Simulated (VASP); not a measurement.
```xyz
2
Lattice="0.0000 1.7403 1.7798 1.7409 0.0000 1.7798 1.7409 1.7403 0.0000" Properties=species:S:1:pos:R:3 pbc="T T T"
C      0.0000     0.0000     0.0000
C      0.9330     0.8701     0.8899
```

The base run (VASP): PBE GGA, plane waves, VASP's PBE PAW potentials (set 64). Numerical set-up: 520 eV cut-off, 12×12×12 Γ-centred mesh, Gaussian smearing of 0.050 eV, potentials C.

The base run took about 10 core-seconds. The timings are rough (shared machines, no repeats); factors under 2 mean little.

Pressures at a finite cut-off, here 520 eV, hold a Pulay part, which wasn't tested here.

```tsv
setting	cost over the base run	electronic steps	pressure (GPa)
base run	reference	11	28.58
GGA = PS	within a factor of 2	11	22.03
GGA = 91	within a factor of 2	11	28.99
GGA = AM	within a factor of 2	11	20.62
IVDW = 13	within a factor of 2	11	22.80
AGGAC = 0.0, GGA = BO, LUSE_VDW = .TRUE., PARAM1 = 0.1833333333, PARAM2 = 0.22	within a factor of 2	11	29.62
GGA removed, LMIXTAU = .TRUE., METAGGA = SCAN	about 6 times	15	21.99
```

Left out are runs that failed, have no time on record or changed the cell.

The compound is C in the diamond structure. The cell was not relaxed at this level, it is distorted from the ideal structure.
